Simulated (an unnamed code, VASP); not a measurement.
# Cross-check of TaS2 (armchair TaS2 ribbon N=8 bare edges) between VASP and the unnamed code, part 2 of 3

One calculation is typed for both programs; each brings its own data sets. How far apart do they land? Of the first pair: The structure shown is the start of the unnamed-code relaxation below; VASP solves that cell, so the two are compared at the walk's first step.

VASP 6.6.1 and the unnamed code.

So far: The structure; the unnamed code: relaxation, PBE.

**3. VASP: single point, PBE, start cell, pair 1**

Level of this step: PBE, zero-moment start; plane waves and PAW (Ta_pv, S) (VASP).

The same cell, functional, mesh and smearing now go to VASP, with its own data sets.

Lines of VASP's logs that name or quote its potential files are left out.

The input, INCAR:

```
SYSTEM = TaS2
PREC = Accurate
ENCUT = 400
EDIFF = 1E-06
NELM = 200
ISMEAR = -1
SIGMA = 0.05
LREAL = .FALSE.
ALGO = Normal
GGA = PE
NBANDS = 128
ISPIN = 2
MAGMOM = 0 -0 -0 -0 -0 -0 -0 0 -0 -0 -0 -0 -0 -0 -0 -0 -0 -0 -0 -0 -0 -0 -0 -0
LASPH = .TRUE.
LMAXMIX = 4
LORBIT = 11
LWAVE = .FALSE.
LCHARG = .FALSE.
ISIF = 2
GGA_COMPAT = .FALSE.
KPAR = 4
```

The input, POSCAR:

```
TaS2
1.0
   18.6900000000      0.0000000000      0.0000000000
    0.0000000000     10.1400000000      0.0000000000
    0.0000000000      0.0000000000      5.7850500000
Ta S
8 16
Direct
    0.1872659176      0.5000000000      0.0000000000
    0.3659711075      0.5000000000      0.0000000000
    0.5446762975      0.5000000000      0.0000000000
    0.7233814874      0.5000000000      0.0000000000
    0.2766185126      0.5000000000      0.5000000000
    0.4553237025      0.5000000000      0.5000000000
    0.6340288925      0.5000000000      0.5000000000
    0.8127340824      0.5000000000      0.5000000000
    0.1872659176      0.6548323471      0.3333333333
    0.1872659176      0.3451676529      0.3333333333
    0.3659711075      0.6548323471      0.3333333333
    0.3659711075      0.3451676529      0.3333333333
    0.5446762975      0.6548323471      0.3333333333
    0.5446762975      0.3451676529      0.3333333333
    0.7233814874      0.6548323471      0.3333333333
    0.7233814874      0.3451676529      0.3333333333
    0.2766185126      0.6548323471      0.8333333333
    0.2766185126      0.3451676529      0.8333333333
    0.4553237025      0.6548323471      0.8333333333
    0.4553237025      0.3451676529      0.8333333333
    0.6340288925      0.6548323471      0.8333333333
    0.6340288925      0.3451676529      0.8333333333
    0.8127340824      0.6548323471      0.8333333333
    0.8127340824      0.3451676529      0.8333333333
```

The input, KPOINTS:

```
Automatic mesh
0
Gamma
1 1 14
0 0 0
```

Potentials, in the order of the species: Ta_pv and S (PBE family, release 64).

Command:

```bash
mpirun -np 4 vasp_std
```

Numbers of over 12 decimals in the logs are rounded to 6 here.

Log:

```text
[banner, memory and clock lines left out]
running    4 mpi-ranks, on    1 nodes
 distrk:  each k-point on    1 cores,    4 groups
 distr:  one band on    1 cores,    1 groups

 POSCAR found type information on POSCAR TaS
 POSCAR found :  2 types and      24 ions
|                                                                             |
|               ----> ADVICE to this user running VASP <----                  |
|                                                                             |
|     You have a (more or less) 'large supercell' and for larger cells it     |
|     might be more efficient to use real-space projection operators.         |
|     Therefore, try LREAL= Auto in the INCAR file.                           |
|     Mind: For very accurate calculation, you might also keep the            |
|     reciprocal projection scheme (i.e. LREAL=.FALSE.).                      |
|                                                                             |

 LDA part: xc-table for (Slater+PW92), standard interpolation
 POSCAR, INCAR and KPOINTS ok, starting setup
 FFT: planning ... GRIDC
 FFT: planning ... GRID_SOFT
 FFT: planning ... GRID
 WAVECAR not read
 entering main loop
       N       E                     dE             d eps       ncg     rms          rms(c)
DAV:   1     0.124605252027E+04    0.12461E+04   -0.75069E+04  4872   0.971E+02
DAV:   2    -0.642528617316E+02   -0.13103E+04   -0.12639E+04  5192   0.246E+02
DAV:   3    -0.192818411910E+03   -0.12857E+03   -0.12686E+03  4968   0.734E+01
DAV:   4    -0.197178659533E+03   -0.43602E+01   -0.43272E+01  5280   0.143E+01
DAV:   5    -0.197323380649E+03   -0.14472E+00   -0.14434E+00  5432   0.256E+00    0.507E+01
DAV:   6    -0.181873228388E+03    0.15450E+02   -0.68434E+01  5160   0.204E+01    0.290E+01
DAV:   7    -0.190161601325E+03   -0.82884E+01   -0.12333E+02  5736   0.216E+01    0.204E+01
DAV:   8    -0.180215513856E+03    0.99461E+01   -0.41389E+01  5536   0.128E+01    0.936E+00
DAV:   9    -0.178369956126E+03    0.18456E+01   -0.47283E+00  5216   0.695E+00    0.347E+00
DAV:  10    -0.178334521952E+03    0.35434E-01   -0.11629E+00  4712   0.307E+00    0.211E+00
DAV:  11    -0.178320318830E+03    0.14203E-01   -0.13831E-01  5112   0.114E+00    0.147E+00
DAV:  12    -0.178320571129E+03   -0.25230E-03   -0.38548E-02  5040   0.615E-01    0.790E-01
DAV:  13    -0.178320015507E+03    0.55562E-03   -0.21856E-02  4696   0.453E-01    0.341E-01
DAV:  14    -0.178319976020E+03    0.39487E-04   -0.14202E-02  5072   0.262E-01    0.238E-01
[...]
DAV:  20    -0.178322350577E+03   -0.13856E-03   -0.46663E-05  4808   0.154E-02    0.119E-02
DAV:  21    -0.178322405039E+03   -0.54461E-04   -0.10703E-05  4688   0.747E-03    0.724E-03
DAV:  22    -0.178322421308E+03   -0.16269E-04   -0.21928E-06  4416   0.286E-03    0.321E-03
DAV:  23    -0.178322429426E+03   -0.81187E-05   -0.37637E-07  3504   0.142E-03    0.186E-03
DAV:  24    -0.178322438040E+03   -0.86134E-05   -0.66391E-07  3656   0.116E-03    0.117E-03
DAV:  25    -0.178322441189E+03   -0.31497E-05   -0.22054E-07  3576   0.737E-04    0.704E-04
DAV:  26    -0.178322442687E+03   -0.14976E-05   -0.11794E-07  3424   0.532E-04    0.403E-04
DAV:  27    -0.178322443379E+03   -0.69180E-06   -0.87243E-08  3392   0.359E-04
   1 F= -.17832244E+03 E0= -.17825423E+03  d E =-.136424E+00  mag=    -0.0004
```

OUTCAR, selected parts (step 3):

```text
ion  position               nearest neighbor table
   1  0.187  0.500  0.000-  17 2.49  18 2.49   9 2.49  10 2.49   2 3.34   5 3.34   5 3.34
   2  0.366  0.500  0.000-  17 2.49  18 2.49  19 2.49  20 2.49  11 2.49  12 2.49   1 3.34   3 3.34
                             5 3.34   5 3.34   6 3.34   6 3.34
   3  0.545  0.500  0.000-  19 2.49  20 2.49  21 2.49  22 2.49  13 2.49  14 2.49   4 3.34   2 3.34
                             6 3.34   6 3.34   7 3.34   7 3.34
   4  0.723  0.500  0.000-  21 2.49  22 2.49  23 2.49  24 2.49  15 2.49  16 2.49   3 3.34   7 3.34
                             7 3.34   8 3.34   8 3.34
   5  0.277  0.500  0.500-  11 2.49  12 2.49   9 2.49  10 2.49  17 2.49  18 2.49   6 3.34   2 3.34
                             2 3.34   1 3.34   1 3.34
   6  0.455  0.500  0.500-  13 2.49  14 2.49  11 2.49  12 2.49  19 2.49  20 2.49   5 3.34   7 3.34
                             3 3.34   3 3.34   2 3.34   2 3.34
   7  0.634  0.500  0.500-  15 2.49  16 2.49  13 2.49  14 2.49  21 2.49  22 2.49   8 3.34   6 3.34
                             4 3.34   4 3.34   3 3.34   3 3.34
   8  0.813  0.500  0.500-  15 2.49  16 2.49  23 2.49  24 2.49   7 3.34   4 3.34   4 3.34
   9  0.187  0.655  0.333-   5 2.49   1 2.49
  10  0.187  0.345  0.333-   5 2.49   1 2.49
  11  0.366  0.655  0.333-   5 2.49   6 2.49   2 2.49
  12  0.366  0.345  0.333-   5 2.49   6 2.49   2 2.49
  13  0.545  0.655  0.333-   6 2.49   7 2.49   3 2.49
  14  0.545  0.345  0.333-   6 2.49   7 2.49   3 2.49
  15  0.723  0.655  0.333-   7 2.49   8 2.49   4 2.49
  16  0.723  0.345  0.333-   7 2.49   8 2.49   4 2.49
  17  0.277  0.655  0.833-   2 2.49   1 2.49   5 2.49
  18  0.277  0.345  0.833-   2 2.49   1 2.49   5 2.49
  19  0.455  0.655  0.833-   3 2.49   2 2.49   6 2.49
  20  0.455  0.345  0.833-   3 2.49   2 2.49   6 2.49
  21  0.634  0.655  0.833-   4 2.49   3 2.49   7 2.49
  22  0.634  0.345  0.833-   4 2.49   3 2.49   7 2.49
  23  0.813  0.655  0.833-   4 2.49   8 2.49
  24  0.813  0.345  0.833-   4 2.49   8 2.49

  LATTYP: Found a simple orthorhombic cell.
 ALAT       =     5.7850500000
 B/A-ratio  =     1.7527938393
 C/A-ratio  =     3.2307413073

 Subroutine GETGRP returns: Found  4 space group operations
 (whereof  2 operations were pure point group operations)

The static configuration has the point symmetry C_1h.
 The point group associated with its full space group is C_2v.

 Found      8 irreducible k-points:

   k-points           NKPTS =      8   k-points in BZ     NKDIM =      8   number of bands    NBANDS=    128

   dimension x,y,z NGX =   126 NGY =   70 NGZ =   40
   dimension x,y,z NGXF=   252 NGYF=  140 NGZF=   80

   ENCUT  =  400.0 eV  29.40 Ry    5.42 a.u.  30.48 16.54  9.43*2*pi/ulx,y,z

   NELECT =     184.0000    total number of electrons

 k-points in reciprocal lattice and weights: Automatic mesh
   0.00000000  0.00000000  0.00000000       0.071
   0.00000000  0.00000000  0.07142857       0.143
   0.00000000  0.00000000  0.14285714       0.143
   0.00000000  0.00000000  0.21428571       0.143
   0.00000000  0.00000000  0.28571429       0.143
   0.00000000  0.00000000  0.35714286       0.143
   0.00000000  0.00000000  0.42857143       0.143
   0.00000000  0.00000000  0.50000000       0.071

 average (electrostatic) potential at core
       1 -44.9894       2 -44.0372       3 -43.9667       4 -44.2490       5 -44.2490
       6 -43.9667       7 -44.0372       8 -44.9894       9 -91.6651      10 -91.6651
      11 -92.1185      12 -92.1185      13 -92.1059      14 -92.1059      15 -92.4520
      16 -92.4520      17 -92.4520      18 -92.4520      19 -92.1059      20 -92.1059
      21 -92.1185      22 -92.1185      23 -91.6651      24 -91.6651

 E-fermi :  -0.9801

 spin component 1
 k-point     1 :       0.0000    0.0000    0.0000
  band No.  band energies     occupation
    ...
     86      -2.1432      1.00000
     87      -1.2130      0.99059
     88      -1.2063      0.98927
     89      -1.1785      0.98142
     90      -1.1484      0.96657
     91      -0.9266      0.25515
     92      -0.8330      0.05006
     93      -0.7920      0.02269
     94      -0.5949      0.00045
     95      -0.3049      0.00000
    ...

 k-point     2 :       0.0000    0.0000    0.0714
  band No.  band energies     occupation
    ...
     86      -2.1797      1.00000
     87      -1.2394      0.99443
     88      -1.2072      0.98944
     89      -1.1835      0.98315
     90      -1.1741      0.97976
     91      -0.9483      0.34588
     92      -0.8450      0.06285
     93      -0.8089      0.03153
     94      -0.5969      0.00047
     95      -0.3087      0.00000
    ...

 k-point     3 :       0.0000    0.0000    0.1429
  band No.  band energies     occupation
    ...
     87      -1.3024      0.99841
     88      -1.2660      0.99672
     89      -1.2082      0.98965
     90      -1.1643      0.97545
     91      -1.0062      0.62744
     92      -0.8908      0.14335
     93      -0.8647      0.09039
     94      -0.6197      0.00074
     95      -0.3763      0.00001
     96      -0.3044      0.00000
    ...

 k-point     4 :       0.0000    0.0000    0.2143
  band No.  band energies     occupation
    ...
     87      -1.3715      0.99960
     88      -1.3617      0.99951
     89      -1.2077      0.98955
     90      -1.1561      0.97124
     91      -1.0841      0.88895
     92      -0.9600      0.40078
     93      -0.9556      0.37984
     94      -0.6945      0.00329
     95      -0.4829      0.00005
     96      -0.3660      0.00000
    ...

 k-point     5 :       0.0000    0.0000    0.2857
  band No.  band energies     occupation
    ...
     89      -1.2051      0.98899
     90      -1.1671      0.97676
     91      -1.1556      0.97095
     92      -1.0564      0.82136
     93      -1.0327      0.74085
     94      -0.8021      0.02762
     95      -0.5702      0.00027
     96      -0.4470      0.00002
     97      -0.0075      0.00000
     98       0.0320      0.00000
    ...

 k-point     6 :       0.0000    0.0000    0.3571
  band No.  band energies     occupation
    ...
     89      -1.2403      0.99452
     90      -1.2000      0.98784
     91      -1.1630      0.97485
     92      -1.1323      0.95452
     93      -1.1057      0.92496
     94      -0.9105      0.19899
     95      -0.6267      0.00085
     96      -0.5413      0.00015
     97       0.0666      0.00000
     98       0.1066      0.00000
    ...

  Total       -9.5578856     -4.8382662    -16.4880350      0.0000000      0.0000000      0.0000000
  in kB      -13.9674793     -7.0704323    -24.0948989      0.0000000      0.0000000      0.0000000
  external PRESSURE =     -15.0442702 kB  Pullay stress =       0.0000000 kB

  energy-cutoff  :      400.00
  volume of cell :     1096.36
      direct lattice vectors                 reciprocal lattice vectors
    18.690000000  0.000000000  0.000000000     0.053504548  0.000000000  0.000000000
     0.000000000 10.140000000  0.000000000     0.000000000  0.098619329  0.000000000
     0.000000000  0.000000000  5.785050000     0.000000000  0.000000000  0.172859353

 POSITION                                       TOTAL-FORCE (eV/Angst)
 -----------------------------------------------------------------------------------
      3.50000      5.07000      0.00000         2.673053      0.000000      2.777862
      6.84000      5.07000      0.00000        -0.066147      0.000000      0.419323
     10.18000      5.07000      0.00000        -0.020883      0.000000      0.059191
     13.52000      5.07000      0.00000         0.520246      0.000000     -1.273794
      5.17000      5.07000      2.89253        -0.520246      0.000000     -1.273794
      8.51000      5.07000      2.89253         0.020883      0.000000      0.059191
     11.85000      5.07000      2.89253         0.066147      0.000000      0.419323
     15.19000      5.07000      2.89253        -2.673053      0.000000      2.777862
      3.50000      6.64000      1.92835        -0.087745     -0.351152     -1.005066
      3.50000      3.50000      1.92835        -0.087745      0.351152     -1.005066
      6.84000      6.64000      1.92835         0.020069     -0.079814     -0.003888
      6.84000      3.50000      1.92835         0.020069      0.079814     -0.003888
     10.18000      6.64000      1.92835         0.103670     -0.164132     -0.012147
     10.18000      3.50000      1.92835         0.103670      0.164132     -0.012147
     13.52000      6.64000      1.92835         0.905680     -0.234066      0.029811
     13.52000      3.50000      1.92835         0.905680      0.234066      0.029811
      5.17000      6.64000      4.82087        -0.905680     -0.234066      0.029811
      5.17000      3.50000      4.82087        -0.905680      0.234066      0.029811
      8.51000      6.64000      4.82087        -0.103670     -0.164132     -0.012147
      8.51000      3.50000      4.82087        -0.103670      0.164132     -0.012147
     11.85000      6.64000      4.82087        -0.020069     -0.079814     -0.003888
     11.85000      3.50000      4.82087        -0.020069      0.079814     -0.003888
     15.19000      6.64000      4.82087         0.087745     -0.351152     -1.005066
     15.19000      3.50000      4.82087         0.087745      0.351152     -1.005066
 -----------------------------------------------------------------------------------
    total drift:                               -0.000000      0.000000     -0.002130

  FREE ENERGIE OF THE ION-ELECTRON SYSTEM (eV)
  ---------------------------------------------------
  free  energy   TOTEN  =      -178.3224433788 eV

  energy  without entropy=     -178.1860192085  energy(sigma->0) =     -178.25423129

 total charge
# of ion       s       p       d       tot
------------------------------------------
    1        0.296   6.083   2.260   8.639
    2        0.293   6.202   2.282   8.777
    3        0.294   6.206   2.279   8.778
    4        0.299   6.203   2.238   8.740
    5        0.299   6.203   2.238   8.740
    6        0.294   6.206   2.279   8.778
    7        0.293   6.202   2.282   8.777
    8        0.296   6.083   2.260   8.639
    9        1.351   2.341   0.000   3.692
   10        1.351   2.341   0.000   3.692
   11        1.353   2.375   0.000   3.728
   12        1.353   2.375   0.000   3.728
   13        1.351   2.376   0.000   3.727
   14        1.351   2.376   0.000   3.727
   15        1.353   2.363   0.000   3.716
   16        1.353   2.363   0.000   3.716
   17        1.353   2.363   0.000   3.716
   18        1.353   2.363   0.000   3.716
   19        1.351   2.376   0.000   3.727
   20        1.351   2.376   0.000   3.727
   21        1.353   2.375   0.000   3.728
   22        1.353   2.375   0.000   3.728
   23        1.351   2.341   0.000   3.692
   24        1.351   2.341   0.000   3.692
--------------------------------------------------
tot         23.997  87.207  18.119 129.323

 magnetization (x)
# of ion       s       p       d       tot
------------------------------------------
    1        0.000   0.000   0.000   0.000
    2       -0.000  -0.000  -0.000  -0.000
    3       -0.000  -0.000  -0.000  -0.000
    4       -0.000  -0.000  -0.000  -0.000
    5       -0.000  -0.000  -0.000  -0.000
    6       -0.000  -0.000  -0.000  -0.000
    7       -0.000  -0.000  -0.000  -0.000
    8        0.000   0.000   0.000   0.000
    9       -0.000  -0.000   0.000  -0.000
   10       -0.000  -0.000   0.000  -0.000
   11       -0.000  -0.000   0.000  -0.000
   12       -0.000  -0.000   0.000  -0.000
   13       -0.000  -0.000   0.000  -0.000
   14       -0.000  -0.000   0.000  -0.000
   15       -0.000  -0.000   0.000  -0.000
   16       -0.000  -0.000   0.000  -0.000
   17       -0.000  -0.000   0.000  -0.000
   18       -0.000  -0.000   0.000  -0.000
   19       -0.000  -0.000   0.000  -0.000
   20       -0.000  -0.000   0.000  -0.000
   21       -0.000  -0.000   0.000  -0.000
   22       -0.000  -0.000   0.000  -0.000
   23       -0.000  -0.000   0.000  -0.000
   24       -0.000  -0.000   0.000  -0.000
--------------------------------------------------
tot          0.000  -0.000  -0.000  -0.000

[... 6 further parts left out ...]
```

**4. Comparison**

Known differences besides the potentials themselves: the data sets hold 200 valence electrons in the unnamed code (on its default PAW (the set named soft_2) files) and 184 in VASP; the cutoff is 420 eV in the unnamed code and 400 eV in VASP. Total energies have different zeros and are not compared.

Forces on 8 of the 24 atoms, those with the largest forces and the largest differences (eV/Å; atoms numbered as in POSCAR):

| atom | unnamed code x, y, z | VASP x, y, z |
| --- | --- | --- |
| Ta1 | 2.682, 0.000, 2.776 | 2.673, 0.000, 2.778 |
| Ta4 | 0.518, 0.000, -1.272 | 0.520, 0.000, -1.274 |
| Ta5 | -0.518, 0.000, -1.272 | -0.520, 0.000, -1.274 |
| Ta8 | -2.682, 0.000, 2.776 | -2.673, 0.000, 2.778 |
| S9 | -0.089, -0.354, -1.003 | -0.088, -0.351, -1.005 |
| S10 | -0.089, 0.354, -1.003 | -0.088, 0.351, -1.005 |
| S13 | 0.103, -0.170, -0.012 | 0.104, -0.164, -0.012 |
| S24 | 0.089, 0.354, -1.003 | 0.088, 0.351, -1.005 |

The forces differ by 2.9 meV/Å r.m.s., which is 0.4 % of the r.m.s. force of 0.765 eV/Å (both taken over all components). Moments aren't recorded for both runs of this pair, so they may hold unlike magnetic states.

**5. The unnamed code: relaxation, PBE**

This run makes the geometry at which the two programs are then compared. The cell compared in this pair holds 1098.97 Å³, against 1096.36 Å³ for the pair before.

The structure compared here is the end of the unnamed-code relaxation.

This is the run of step 2 again, met here at its other cell.

(Part 2 of 3 ends here.)

[Lines on the potential files, build, host, timing and source positions are cut from VASP's logs without a mark.]

[Logs are printed without paths, hosts, clocks, repeated set-up lines and the standing remarks that a program may print on its own settings, such as how far it seeks lower states.]

[Hosts, paths, dates, database ids (printed as entryN), source tags and the programs' standing remarks are cut or masked in the printed files.]

[VASP runs that did not converge can be left out without a line of their own.]
